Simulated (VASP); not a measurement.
# YTlO2 (R-3m) in VASP: G0W0 quasiparticle levels with LDA

Aim: the G0W0 quasiparticle levels of YTlO2 with LDA.

Everything below comes from runs of VASP 6.6.1. Logs are shortened: lines on timing, memory, paths and dates and some standing lists are left out, and cuts for length are marked.

## Step 1: The cell of the first run

Symmetry: R-3m, No. 166, trigonal system. Conventional cell: a = 3.478 Å, b = 3.478 Å, c = 19.330 Å, α = 90.00°, β = 90.00°, γ = 120.00°. Within 3.8 Å of Tl (site symmetry -3m) lie 6 O at 2.91 Å and 6 Tl at 3.48 Å and 6 Y at 3.80 Å. Within 3.0 Å of Y (site symmetry -3m) lie 6 O at 2.30 Å. Within 3.0 Å of O (site symmetry 3m) lie 3 Y at 2.30 Å and 3 Tl at 2.91 Å and 3 O at 3.00 Å.

## Step 2: G0W0 quasiparticle levels, LDA

POSCAR

```
YTlO2
1.0
    1.7392394656      1.0041503737      6.4432884442
   -1.7392394656      1.0041503737      6.4432884442
    0.0000000000     -2.0083007473      6.4432884442
Tl Y O
1 1 2
Direct
    1.0000000000      0.0000000000      0.0000000000
    0.5000000000      0.5000000000      0.5000000000
    0.2243030570      0.2243030570      0.2243030570
    0.7756969430      0.7756969430      0.7756969430
```

INCAR.step1

```
  ALGO = Normal
  EDIFF = 1E-8
  ENCUT = 500
  GGA = CA
  ISMEAR = 0
  LASPH = T
  LCHARG = F
  LREAL = F
  LWAVE = T
  NELM = 80
  PREC = Accurate
  SIGMA = 0.01
```

INCAR.step2

```
  ALGO = Exact
  EDIFF = 1E-8
  ENCUT = 500
  GGA = CA
  ISMEAR = 0
  ISTART = 1
  LASPH = T
  LCHARG = F
  LOPTICS = T
  LREAL = F
  LWAVE = T
  NBANDS = 272
  NELM = 1
  PREC = Accurate
  SIGMA = 0.01
```

INCAR.step3

```
  ALGO = EVGW0
  EDIFF = 1E-8
  ENCUT = 500
  ENCUTGW = 140.0
  GGA = CA
  ISMEAR = 0
  ISTART = 1
  LASPH = T
  LCHARG = F
  LREAL = F
  LWAVE = F
  NBANDS = 272
  NBANDSGW = 27
  NELMGW = 1
  NOMEGA = 96
  OMEGAMAX = 20
  PREC = Accurate
  PRECFOCK = Fast
  SIGMA = 0.01
```

KPOINTS

```
k-points
0
Gamma
  4 4 4
```

Potentials or basis: VASP PAW LDA potentials, release 64 (Tl_d_GW, Y_sv_GW, O_GW).

Launch:

```sh
> cat potpaw_LDA.64/Tl_d_GW/POTCAR potpaw_LDA.64/Y_sv_GW/POTCAR potpaw_LDA.64/O_GW/POTCAR > POTCAR
> cp INCAR.step1 INCAR
> mpirun -np 1 vasp_std > vasp.out
> cp INCAR.step2 INCAR
> mpirun -np 1 vasp_std > vasp.out
> cp INCAR.step3 INCAR
> mpirun -np 1 vasp_std > vasp.out
```

OUTCAR:

```text
EDIFF = 1E-8
   ENCUT = 500
   ENCUTGW = 140.0
   GGA = CA
   ISMEAR = 0
   ISTART = 1
   LASPH = T
   LREAL = F
   NELMGW = 1
   PREC = Accurate
   PRECFOCK = Fast

 ion  position               nearest neighbor table
   1  0.000  0.000  0.000-
   2  0.500  0.500  0.500-   3 2.30   3 2.30   4 2.30   4 2.30   3 2.30   4 2.30
   3  0.224  0.224  0.224-   2 2.30   2 2.30   2 2.30
   4  0.776  0.776  0.776-   2 2.30   2 2.30   2 2.30

  LATTYP: Found a trigonal (rhomboedric) cell.
 ALAT       =     6.7490175483
 COS(alpha) =     0.8671787252

  Lattice vectors:

 A1 = (   1.7392394656,   1.0041503737,   6.4432884442)
 A2 = (  -1.7392394656,   1.0041503737,   6.4432884442)
 A3 = (   0.0000000000,  -2.0083007473,   6.4432884442)

Analysis of symmetry for initial positions (statically):
=====================================================================
 Subroutine PRICEL returns:
 Original cell was already a primitive cell.

 Routine SETGRP: Setting up the symmetry group for a
 trigonal (rhombohedral) supercell.

 Subroutine GETGRP returns: Found 12 space group operations
 (whereof 12 operations were pure point group operations)
 out of a pool of 12 trial point group operations.

The static configuration has the point symmetry D_3d.

Analysis of symmetry for dynamics (positions and initial velocities):
=====================================================================
 Subroutine PRICEL returns:
 Original cell was already a primitive cell.

 Routine SETGRP: Setting up the symmetry group for a
 trigonal (rhombohedral) supercell.

 Subroutine GETGRP returns: Found 12 space group operations
 (whereof 12 operations were pure point group operations)
 out of a pool of 12 trial point group operations.

The dynamic configuration has the point symmetry D_3d.

 Subroutine INISYM returns: Found 12 space group operations
 (whereof 12 operations are pure point group operations),
 and found     1 'primitive' translations

----------------------------------------------------------------------------------------

                                     Primitive cell

  volume of cell :      67.5176

  direct lattice vectors                    reciprocal lattice vectors
     1.739239466  1.004150374  6.443288444     0.287481977  0.165977797  0.051733418
    -1.739239466  1.004150374  6.443288444    -0.287481977  0.165977797  0.051733418
[... 48 lines left out ...]
  0.500000 -0.000000  0.000000      3.000000
  0.250000  0.250000  0.000000      6.000000
  0.500000  0.250000 -0.000000     12.000000
 -0.250000  0.250000  0.000000      6.000000
  0.500000  0.500000  0.000000      3.000000
  0.250000  0.250000  0.250000      2.000000
  0.500000  0.250000  0.250000      6.000000
 -0.250000  0.250000  0.250000      6.000000
  0.500000  0.500000  0.250000      6.000000
 -0.250000  0.500000  0.250000      6.000000
  0.500000  0.500000  0.500000      1.000000
   k-points           NKPTS =     13   k-points in BZ     NKDIM =     64   number of bands    NBANDS=    272
   number of dos      NEDOS =    301   number of ions     NIONS =      4
   total plane-waves  NPLWV = 125000
   dimension x,y,z NGX =    50 NGY =   50 NGZ =   50
   dimension x,y,z NGXF=   100 NGYF=  100 NGZF=  100
   ions per type =               1   1   2
   NGX,Y,Z   is equivalent  to a cutoff of  12.32, 12.32, 12.32 a.u.
   NGXF,Y,Z  is equivalent  to a cutoff of  24.63, 24.63, 24.63 a.u.
 SYSTEM =  unknown system
   PREC   = accura    normal or accurate (medium, high low for compatibility)
   ISTART =      1    job   : 0-new  1-cont  2-samecut
   ICHARG =      0    charge: 1-file 2-atom 10-const
   ISPIN  =      1    spin polarized calculation?
   LNONCOLLINEAR =      F non collinear calculations
   LSORBIT =      F    spin-orbit coupling
   LASPH  =      T    aspherical Exc in radial PAW
   ENCUT  =  500.0 eV  36.75 Ry    6.06 a.u.  12.31 12.31 12.31*2*pi/ulx,y,z
   NELM   =     60;   NELMIN=  2; NELMDL=  0     # of ELM steps
   EDIFF  = 0.1E-07   stopping-criterion for ELM
   LREAL  =      F    real-space projection
   EDIFFG = 0.1E-06   stopping-criterion for IOM
   NSW    =      0    number of steps for IOM
   IBRION =     -1    ionic relax: 0-MD 1-quasi-New 2-CG
   NFREE  =      0    steps in history (QN), initial steepest desc. (CG)
   ISIF   =      0    stress and relaxation
   ISYM   =      3    0-nonsym 1-usesym 2-fastsym
   POTIM  = 0.5000    time-step for ionic-motion
   TEBEG  =    0.0;   TEEND  =   0.0 temperature during run
   PSTRESS=    0.0 pullay stress
   NELECT =      38.0000    total number of electrons
   NUPDOWN=      -1.0000    fix difference up-down
   EMIN   =  10.00;   EMAX   =-10.00  energy-range for DOS
   EFERMI =   0.00;   METHOD = LEGACY
   ISMEAR =     0;   SIGMA  =   0.01  broadening in eV -4-tet -1-fermi 0-gaus
   EFERMI_NEDOS =   21; number of points for ismear=-14 and -15
   IALGO  =     38    algorithm
   IMIX   =      4    mixing-type and parameters
     AMIX     =   0.40;   BMIX     =  1.00
     AMIX_MAG =   1.60;   BMIX_MAG =  1.00
  volume/ion in A,a.u.               =      16.88       113.91
  Fermi-wavevector in a.u.,A,eV,Ry     =   1.351648  2.554245 24.857207  1.826953
  Thomas-Fermi vector in A             =   2.479053
   LORBIT       =      0    0 simple, 1 ext, 2 COOP (PROOUT), +10 PAW based schemes
   GGA     = CA    functional components
   LHFCALC =     T    Hartree Fock is set to
   PRECFOCK=fast      Normal, Fast or Accurate (Low or Medium for compatibility)
   ENCUT4O =  -1.0   cutoff for four orbital integrals eV
   NKREDX  =     1    reduce k-point grid by
   NKREDY  =     1    reduce k-point grid by
   NKREDZ  =     1    reduce k-point grid by
   AEXX    =    1.0000 exact exchange contribution
   HFSCREEN=    0.0000 screening length (either q_TF or 0.3 A-1)
   HFSCREENC=   0.0000 screening length for correlation (either q_TF or 0.3 A-1)
   ENCUTFOCK=  -1.0 apply spherical cutoff to Coloumb kernel
   IVDW    =     0    specifies the selected vdW correction
   LEPSILON=     F    determine dielectric tensor
   LRPA    =     F    only Hartree local field effects (RPA)
   LRPAFORCE           =     F    calculate RPA forces
   ENCUTGW             = 140.0    cutoff for response function in eV
   ENCUTGWSOFT         = 112.0    soft cutoff for Coulomb kernel in GW response function in eV
   ENCUTLF             =  -1.0    cutoff for local field effects
   NELMGW              =     1    number of iterations in solving QP/BSE equation
   NELMHF              =     1    number of iterations in the inner HF iteration
   NKREDLFX            =     1    NKREDLFY  =   1   NKREDLFZ  =   1
 non-spin polarized calculation
 Gauss-broadening in eV      SIGMA  =   0.01
  energy-cutoff  :      500.00
  volume of cell :       67.52
 maximum number of plane-waves:      1725
 NGX is ok and might be reduce to    50
  NGX = 28; NGY = 28; NGZ = 28
   NGX = 25   NGY = 25   NGZ = 25
 maximum number of plane-waves:       259

 QP shifts <psi_nk| G(iteration)W_0 |psi_nk>: iteration 1
 for sc-GW calculations column KS-energies equals QP-energies in previous step
 and V_xc(KS)=  KS-energies - (<T + V_ion + V_H > + <T+V_H+V_ion>^1  + <V_x>^1)

 k-point   1 :       0.0000    0.0000    0.0000
  band No.  KS-energies  QP-energies   sigma(KS)   V_xc(KS)     V^pw_x(r,r')   Z            occupation Imag(sigma)

      1    -121.4038    -132.9168     -26.9469     -11.1070     -34.6644       0.7268       2.0000       0.6622
      2     -36.3990     -37.4135     -20.8557     -19.1972     -31.8634       0.6117       2.0000       0.8240
      3     -17.1211     -18.4231     -19.6485     -17.7846     -25.7857       0.6985       2.0000       0.4443
      4     -16.2780     -17.7812     -20.3498     -18.2789     -25.4493       0.7259       2.0000       0.2791
      5     -16.2780     -17.7812     -20.3498     -18.2789     -25.4493       0.7259       2.0000       0.2791
      6     -12.6647     -13.6630     -20.4168     -18.7379     -30.2199       0.5946       2.0000       0.9226
[... 391 lines left out ...]
     26      12.3238      13.5918     -13.5266     -15.2013      -8.5408       0.7572       0.0000      -0.1384
     27      14.1281      15.0942     -11.6891     -12.9752      -6.2894       0.7511       0.0000      -0.2932
```

OUTCAR.step1:

```text
EDIFF = 1E-8
   ENCUT = 500
   GGA = CA
   ISMEAR = 0
[... 554 lines left out ...]
      0.00000      0.00000      0.00000         0.000000     -0.000000     -0.000000
      0.00000      0.00000      9.66493        -0.000000     -0.000000     -0.000000
      0.00000      0.00000      4.33575        -0.000000     -0.000000     -0.215168
      0.00000      0.00000     14.99412        -0.000000      0.000000      0.215168
 -----------------------------------------------------------------------------------
    total drift:                                0.000000      0.000000     -0.000000

  FREE ENERGIE OF THE ION-ELECTRON SYSTEM (eV)
  ---------------------------------------------------
  free  energy   TOTEN  =       -33.2084182188 eV

  energy  without entropy=      -33.2084182188  energy(sigma->0) =      -33.20841822
```

OUTCAR.step2:

```text
EDIFF = 1E-8
   ENCUT = 500
   GGA = CA
   ISMEAR = 0
[... 993 lines left out ...]
  --------------------------------------------------------------------------------------------------------------
     0.00000     8.35577     8.35577     7.06557    -0.00000     0.00000     0.00000
     3.07128     9.56239     9.56239     6.91902     0.00000     0.00000     0.00000
     6.14256     0.14482     0.14482     0.93288     0.00000    -0.00000    -0.00000
     9.21384     0.46298     0.46298     0.13960     0.00000    -0.00000     0.00000
    12.28512    -0.00236    -0.00236     0.45252     0.00000    -0.00000    -0.00000
    15.35640     0.56769     0.56769     0.88010    -0.00000    -0.00000     0.00000
[... 92 lines left out ...]
   300.98536     0.98992     0.98992     0.98993    -0.00000    -0.00000    -0.00000
   304.05664     0.99015     0.99015     0.99016    -0.00000    -0.00000    -0.00000
```

Run time: 1.6 h. Hardware: 1 thread of Intel Xeon Platinum 8488C (Sapphire Rapids), shared host; peak memory 1.1 GiB.

Results:

```
Quasiparticle gap                                   : 2.15 eV
Least direct quasiparticle gap                      : 2.46 eV
Band gap of the starting levels on the mesh         : 1.47 eV
Least direct gap of the starting levels on the mesh : 1.64 eV
```

Caveat: the k points lie up to 0.53 Å⁻¹ apart; bands, screening cutoff and mesh are small and nothing is extrapolated, so the quasiparticle values aren't converged; spin-orbit coupling is left out, which moves the levels of the heavy elements.
